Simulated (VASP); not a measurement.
# SnF3 (a cell with a defect) in VASP: notebook

The runs below take SnF3 (a cell with a defect) through single point, molecular dynamics, with PBE.

Everything below comes from runs of VASP 6.6.1. Logs are shortened: lines on timing, memory, paths and dates and some standing lists are left out, and cuts for length are marked.

## 1. Starting point

The cell holds a defect, 4 atoms: a = 3.974 Å, b = 3.835 Å, c = 4.818 Å, α = 66.30°, β = 66.57°, γ = 91.58°.

The cell was built by a generator and needn't be a form met in nature.

## 2. Single point, PBE

File INCAR:

```
SYSTEM = SnF3
PREC = Accurate ; ENCUT = 520
EDIFF = 1E-6 ; ISMEAR = 1
SIGMA = 0.15 ; LREAL = .False.
LASPH = .True. ; NELM = 100
ALGO = Normal ; ISIF = 2
LWAVE = .False. ; LCHARG = .False.
GGA = PE ; NBANDS = 26
```

File KPOINTS:

```
Automatic mesh
0
Gamma
  4 4 4
  0 0 0
```

File POSCAR:

```
SnF3
1.0
   -0.0538940000      3.9732490000      0.0091580000
    3.8347470000     -0.0538940000     -0.0366160000
    1.9262740000      1.9507120000     -3.9614890000
Sn F
1 3
Direct
    0.9704709419      0.9946434554      0.0074499028
    0.7615081320      0.7549501730      0.4686575265
    0.5315525623      0.0328220815      0.9680461425
    0.0357167869      0.4994257823      0.9844899531
```

Potentials or basis: VASP PAW PBE potentials, release 64 (Sn_d, F).

On the command line:

```
> cat potpaw_PBE.64/Sn_d/POTCAR potpaw_PBE.64/F/POTCAR > POTCAR
> mpirun -np 1 vasp_std > vasp.out
```

OUTCAR:

```text
SYSTEM = SnF3
   PREC = Accurate
   ENCUT = 520
   EDIFF = 1E-6
   ISMEAR = 1
   LREAL = .False.
   LASPH = .True.
   NELM = 100
   ISIF = 2
   GGA = PE

 ion  position               nearest neighbor table
   1  0.970  0.995  0.007-   2 1.82   3 1.83   4 1.90   4 1.96   3 2.16
   2  0.762  0.755  0.469-   1 1.82
   3  0.532  0.033  0.968-   1 1.83   1 2.16
   4  0.036  0.499  0.984-   1 1.90   1 1.96

  LATTYP: Found a triclinic cell.
 ALAT       =     3.8353004900
 B/A-ratio  =     1.8863388378
 C/A-ratio  =     1.2714112880
 COS(alpha) =     0.0027506306
 COS(beta)  =     0.4196285373
 COS(gamma) =     0.7925988128

  Lattice vectors:

 A1 = (   3.8347470000,  -0.0538940000,  -0.0366160000)
 A2 = (   5.7432200000,  -2.0585000000,   3.8882570000)
 A3 = (   1.9801680000,  -2.0225370000,  -3.9706470000)

Analysis of symmetry for initial positions (statically):
=====================================================================
 Subroutine PRICEL returns:
 Original cell was already a primitive cell.

 Routine SETGRP: Setting up the symmetry group for a
 triclinic supercell.

 Subroutine GETGRP returns: Found  1 space group operations
 (whereof  1 operations were pure point group operations)
 out of a pool of  2 trial point group operations.

The static configuration has the point symmetry C_1 .

Analysis of symmetry for dynamics (positions and initial velocities):
=====================================================================
 Subroutine PRICEL returns:
 Original cell was already a primitive cell.

 Routine SETGRP: Setting up the symmetry group for a
 triclinic supercell.

 Subroutine GETGRP returns: Found  1 space group operations
 (whereof  1 operations were pure point group operations)
 out of a pool of  2 trial point group operations.

The dynamic configuration has the point symmetry C_1 .

 Subroutine INISYM returns: Found  1 space group operations
 (whereof  1 operations are pure point group operations),
 and found     1 'primitive' translations

----------------------------------------------------------------------------------------

                                     Primitive cell

  volume of cell :      60.1327

  direct lattice vectors                    reciprocal lattice vectors
    -0.053894000  3.973249000  0.009158000     0.004738316  0.251456756  0.126126062
     3.834747000 -0.053894000 -0.036616000     0.262051177  0.003257124  0.129026252
     1.926274000  1.950712000 -3.961489000    -0.002411182  0.000551201 -0.253331352

  length of vectors
     3.973625051  3.835300490  4.817593167     0.281355176  0.292111626  0.253343426

  position of ions in fractional coordinates (direct lattice)
     0.970470942  0.994643455  0.007449903
     0.761508132  0.754950173  0.468657527
     0.531552562  0.032822082  0.968046143
     0.035716787  0.499425782  0.984489953

  ion indices of the primitive-cell ions
   primitive index   ion index
                 1           1
                 2           2
                 3           3
                 4           4

----------------------------------------------------------------------------------------

 KPOINTS: Automatic mesh

Automatic generation of k-mesh.
 Grid dimensions read from file:
 generate k-points for:    4    4    4

 Generating k-lattice:

  Cartesian coordinates                     Fractional coordinates (reciprocal lattice)
     0.001184579  0.062864189  0.031531515     0.250000000  0.000000000 -0.000000000
     0.065512794  0.000814281  0.032256563     0.000000000  0.250000000  0.000000000
    -0.000602796  0.000137800 -0.063332838     0.000000000  0.000000000  0.250000000

  Length of vectors
     0.070338794  0.073027906  0.063335856

  Shift w.r.t. Gamma in fractional coordinates (k-lattice)
     0.000000000  0.000000000  0.000000000

 Subroutine IBZKPT returns following result:
 ===========================================

 Found     36 irreducible k-points:

 Following reciprocal coordinates:
            Coordinates               Weight
  0.000000  0.000000  0.000000      1.000000
  0.250000 -0.000000 -0.000000      2.000000
  0.500000 -0.000000 -0.000000      1.000000
  0.000000  0.250000 -0.000000      2.000000
  0.250000  0.250000 -0.000000      2.000000
  0.500000  0.250000 -0.000000      2.000000
[... 16 lines left out ...]
 -0.000000 -0.250000  0.250000      2.000000
  0.250000 -0.250000  0.250000      2.000000
 [... further k-points ...]
   k-points           NKPTS =     36   k-points in BZ     NKDIM =     36   number of bands    NBANDS=     26
   number of dos      NEDOS =    301   number of ions     NIONS =      4
   total plane-waves  NPLWV =  32400
   dimension x,y,z NGX =    30 NGY =   30 NGZ =   36
   dimension x,y,z NGXF=    60 NGYF=   60 NGZF=   72
   ions per type =               1   3
   NGX,Y,Z   is equivalent  to a cutoff of  12.55, 13.00, 12.42 a.u.
   NGXF,Y,Z  is equivalent  to a cutoff of  25.10, 26.01, 24.85 a.u.
 SYSTEM =  SnF3
   PREC   = accura    normal or accurate (medium, high low for compatibility)
   ISTART =      0    job   : 0-new  1-cont  2-samecut
   ICHARG =      2    charge: 1-file 2-atom 10-const
   ISPIN  =      1    spin polarized calculation?
   LNONCOLLINEAR =      F non collinear calculations
   LSORBIT =      F    spin-orbit coupling
   LASPH  =      T    aspherical Exc in radial PAW
   ENCUT  =  520.0 eV  38.22 Ry    6.18 a.u.   7.39  7.13  8.96*2*pi/ulx,y,z
   NELM   =    100;   NELMIN=  2; NELMDL= -5     # of ELM steps
   EDIFF  = 0.1E-05   stopping-criterion for ELM
   LREAL  =      F    real-space projection
   EDIFFG = 0.1E-04   stopping-criterion for IOM
   NSW    =      0    number of steps for IOM
   IBRION =     -1    ionic relax: 0-MD 1-quasi-New 2-CG
   NFREE  =      0    steps in history (QN), initial steepest desc. (CG)
   ISIF   =      2    stress and relaxation
   ISYM   =      2    0-nonsym 1-usesym 2-fastsym
   POTIM  = 0.5000    time-step for ionic-motion
   TEBEG  =    0.0;   TEEND  =   0.0 temperature during run
   PSTRESS=    0.0 pullay stress
   NELECT =      35.0000    total number of electrons
   NUPDOWN=      -1.0000    fix difference up-down
   EMIN   =  10.00;   EMAX   =-10.00  energy-range for DOS
   EFERMI =   0.00;   METHOD = LEGACY
   ISMEAR =     1;   SIGMA  =   0.15  broadening in eV -4-tet -1-fermi 0-gaus
   EFERMI_NEDOS =   21; number of points for ismear=-14 and -15
   IALGO  =     38    algorithm
   IMIX   =      4    mixing-type and parameters
     AMIX     =   0.40;   BMIX     =  1.00
     AMIX_MAG =   1.60;   BMIX_MAG =  1.00
  volume/ion in A,a.u.               =      15.03       101.45
  Fermi-wavevector in a.u.,A,eV,Ry     =   1.366870  2.583010 25.420227  1.868334
  Thomas-Fermi vector in A             =   2.492973
   LORBIT       =      0    0 simple, 1 ext, 2 COOP (PROOUT), +10 PAW based schemes
   GGA     = PE    functional components
   LHFCALC =     F    Hartree Fock is set to
   AEXX    =    0.0000 exact exchange contribution
   IVDW    =     0    specifies the selected vdW correction
   LEPSILON=     F    determine dielectric tensor
   LRPA    =     F    only Hartree local field effects (RPA)
 non-spin polarized calculation
 Methfessel and Paxton  Order N= 1 SIGMA  =   0.15
  energy-cutoff  :      520.00
  volume of cell :       60.13
 maximum number of plane-waves:      1631
 NGX is ok and might be reduce to    30
   NGX = 15   NGY = 15   NGZ = 17

 number of electron      35.0000003 magnetization

 Free energy of the ion-electron system (eV)
  ---------------------------------------------------
  ext. energy  EPLUGINS =         0.00000000
  ---------------------------------------------------
  free energy    TOTEN  =       -16.21842744 eV

  energy without entropy =      -16.21940153  energy(sigma->0) =      -16.21875214

 E-fermi :   4.2824     XC(G=0):  -9.1541

 val. band max:        4.1843378427   @ k =   0.2500   0.2500  -0.0000
 cond. band min:       4.3867484322   @ k =  -0.2500  -0.2500   0.2500
 fundamental gap:      0.2024105895
 Fermi energy:         4.2824048824

 k-point     1 :       0.0000    0.0000    0.0000
  band No.  band energies     occupation
      1     -22.8799      2.00000
      2     -22.4828      2.00000
      3     -20.9989      2.00000
      4     -17.8858      2.00000
      5     -17.8049      2.00000
      6     -17.7944      2.00000
[... 18 lines left out ...]
     25      15.6781      0.00000
     26      16.7959      0.00000

 k-point     2 :       0.2500   -0.0000   -0.0000
  band No.  band energies     occupation
      1     -22.8817      2.00000
      2     -22.2216      2.00000
      3     -20.9896      2.00000
      4     -17.8981      2.00000
      5     -17.8081      2.00000
      6     -17.7990      2.00000
[... 18 lines left out ...]
     25      16.0741      0.00000
     26      17.7454      0.00000

 k-point     3 :       0.5000   -0.0000   -0.0000
  band No.  band energies     occupation
      1     -22.8810      2.00000
      2     -21.9137      2.00000
      3     -20.9824      2.00000
      4     -17.9079      2.00000
      5     -17.8044      2.00000
      6     -17.7942      2.00000
[... 18 lines left out ...]
     25      16.6354      0.00000
     26      17.6269      0.00000

 k-point     4 :       0.0000    0.2500   -0.0000
  band No.  band energies     occupation
      1     -22.5478      2.00000
      2     -22.4783      2.00000
      3     -20.9810      2.00000
      4     -17.9098      2.00000
      5     -17.8249      2.00000
      6     -17.7938      2.00000
[... 18 lines left out ...]
     25      16.0235      0.00000
     26      17.8297      0.00000
[... 496 lines left out ...]
      1     -22.2268      2.00000
      2     -22.1218      2.00000
      3     -20.9769      2.00000
      4     -18.0390      2.00000
      5     -17.8708      2.00000
      6     -17.8307      2.00000
[... 18 lines left out ...]
     25      16.5702      0.00000
     26      18.5381      0.00000

 k-point    23 :      -0.0000   -0.2500    0.2500
  band No.  band energies     occupation
      1     -22.5495      2.00000
      2     -22.4823      2.00000
      3     -20.9405      2.00000
      4     -17.9088      2.00000
      5     -17.8235      2.00000
      6     -17.7917      2.00000
[... 18 lines left out ...]
     25      16.7673      0.00000
     26      18.1427      0.00000

 k-point    24 :       0.2500   -0.2500    0.2500
  band No.  band energies     occupation
      1     -22.5542      2.00000
      2     -22.2231      2.00000
      3     -20.9508      2.00000
      4     -17.9387      2.00000
      5     -17.8255      2.00000
      6     -17.8039      2.00000
[... 18 lines left out ...]
     25      16.7266      0.00000
     26      18.5171      0.00000

 [... further k-points ...]
[... 5 lines left out ...]
  --------------------------------------------------------------------------------------
  -------------------------------------------------------------------------------------
  Total       15.7875411     13.6761351      8.8208803     -0.3309979     -0.6737157      0.2986525
  in kB      420.6436303    364.3872758    235.0237497     -8.8191149    -17.9504982      7.9573036
  external PRESSURE =     340.0182186 kB  Pullay stress =       0.0000000 kB

 VOLUME and BASIS-vectors are now :
 -----------------------------------------------------------------------------
  energy-cutoff  :      520.00
  volume of cell :       60.13
      direct lattice vectors                 reciprocal lattice vectors
    -0.053894000  3.973249000  0.009158000     0.004738316  0.251456756  0.126126062
     3.834747000 -0.053894000 -0.036616000     0.262051177  0.003257124  0.129026252
     1.926274000  1.950712000 -3.961489000    -0.002411182  0.000551201 -0.253331352

 POSITION                                       TOTAL-FORCE (eV/Angst)
 -----------------------------------------------------------------------------------
      3.77625      3.81685     -0.05704        -1.283869      3.688704      3.632969
      3.75676      3.89919     -1.87725        -0.009104      0.172755     -3.941807
      1.96194      3.99860     -3.83124         0.060534     -4.351747      0.159501
      3.80964      2.03545     -3.91801         1.232439      0.490288      0.149337
 -----------------------------------------------------------------------------------
    total drift:                                0.000303     -0.000115     -0.000372

  FREE ENERGIE OF THE ION-ELECTRON SYSTEM (eV)
  ---------------------------------------------------
  free  energy   TOTEN  =       -16.2184274416 eV

  energy  without entropy=      -16.2194015287  energy(sigma->0) =      -16.21875214
```

Wall time 43 s (1 thread of Intel Xeon 6975P-C (Granite Rapids), shared host); peak memory 0.19 GiB.

What came out:

| Property | Result |
| --- | --- |
| Free energy | -16.2184 eV |
| Pressure | 34.0 GPa |
| Largest force | 5.334 eV/Å |
| Band gap on the k mesh | none (metal or under the smearing width) |

Forces in eV/Å, atoms in the order of the input:
```
Sn  -1.284  3.689  3.633
F   -0.009  0.173 -3.942
F    0.061 -4.352  0.160
F    1.232  0.490  0.149
```

Levels at points of the mesh, in eV from the Fermi level:
```tsv
k point	band 13	band 14	band 15	band 16	band 17	band 18	band 19	band 20	band 21	band 22
(0.00, 0.00, 0.00)	-6.64	-6.41	-5.87	-5.19	-5.10	-2.42	5.66	7.13	9.16	10.01
(0.50, 0.00, 0.00)	-6.75	-6.47	-5.69	-5.17	-5.02	0.45	4.35	6.55	7.81	8.98
(0.00, 0.50, 0.00)	-6.89	-6.83	-5.73	-5.12	-5.05	0.59	4.41	6.91	7.76	8.61
(0.50, 0.50, 0.00)	-6.56	-6.01	-5.78	-5.47	-4.90	1.75	5.34	5.43	5.87	8.22
(0.00, 0.00, 0.50)	-6.68	-6.44	-6.41	-5.09	-5.01	-1.37	3.66	7.83	9.45	9.59
(0.50, 0.00, 0.50)	-6.67	-6.48	-5.75	-5.16	-5.02	0.40	4.41	6.60	7.90	9.19
(0.00, 0.50, 0.50)	-6.89	-6.77	-5.62	-5.11	-5.06	0.59	4.64	6.65	7.82	8.72
(0.50, 0.50, 0.50)	-6.56	-5.94	-5.75	-5.48	-4.87	1.78	5.17	5.51	5.99	8.25
```

Caveat: the k mesh is coarse (spacing up to 0.46 Å⁻¹), so the values aren't converged; the pressure on the cell as given is tens of GPa; an odd number of electrons without spin polarisation forces a metal; a magnetic or distorted state may lie lower.

(Part 1 of 3 ends here.)
